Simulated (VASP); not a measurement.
# TePd: single point with LDA+U

The system is TePd.

```
CELL_PARAMETERS angstrom
4.03477 0.00000 0.00000
-2.01739 3.49422 0.00000
0.00000 0.00000 3.93774
ATOMIC_POSITIONS crystal
Pd 0.00000 0.00000 0.00000
Te 0.66667 0.33333 0.50000
```

Measurements of this composition are mostly on another form, of space group No. 194.

```json
{"Program": "VASP 6.6.1", "Task": "single point", "Functional": "LDA", "Potentials or basis": "VASP PAW LDA potentials, release 64 (Pd, Te)", "Cutoff": "520 eV", "k mesh": "5 × 5 × 5", "Occupations": "gaussian, width 0.05 eV", "Spin": "collinear spin, random start", "Starting moments": "[0.27, 0.0] μB", "Hubbard terms": "Pd d U = 6 eV", "Further INCAR settings": "ALGO = Normal; EDIFF = 1e-06"}
```

```yaml
Pressure: -17.2 GPa
Band_gap_on_the_k_mesh: none (metal or under the smearing width)
Net_moment: 0.00 μB per cell
Valence_electrons_inside_the_program's_atomic_spheres: Pd 9.67; Te 3.16
```

Stress tensor (GPa, compression positive):
```
-15.31   0.00   0.00
  0.00 -15.31   0.00
  0.00   0.00 -20.84
```

Levels at points of the mesh, in eV from the Fermi level:
Spin up:
```csv
k point,band 6,band 7,band 8,band 9,band 10,band 11
"(0.00, 0.00, 0.00)",-2.36,-0.59,0.89,0.89,2.35,6.46
```
Spin down:
```csv
k point,band 4,band 5,band 6,band 7,band 8,band 9,band 10,band 11,band 12
"(0.00, 0.00, 0.00)",-3.25,-2.36,-2.36,-0.59,0.89,0.89,2.35,6.46,7.29
```

Eigenvalues of the final occupation matrices:
```tsv
site	spin	trace	eigenvalues
site 1 d	1	4.64	0.88 0.88 0.95 0.95 0.98
site 1 d	2	4.64	0.88 0.88 0.95 0.95 0.98
```

Wall time 24 s on 1 thread of Intel(R) Xeon(R) Platinum 8375C CPU @ 2.90GHz (Ice Lake) (shared host), peak memory 0.16 GiB.

Caveat: the U is typed as a test and isn't derived for this compound. The state reached can hang on the start; a lower one may exist.
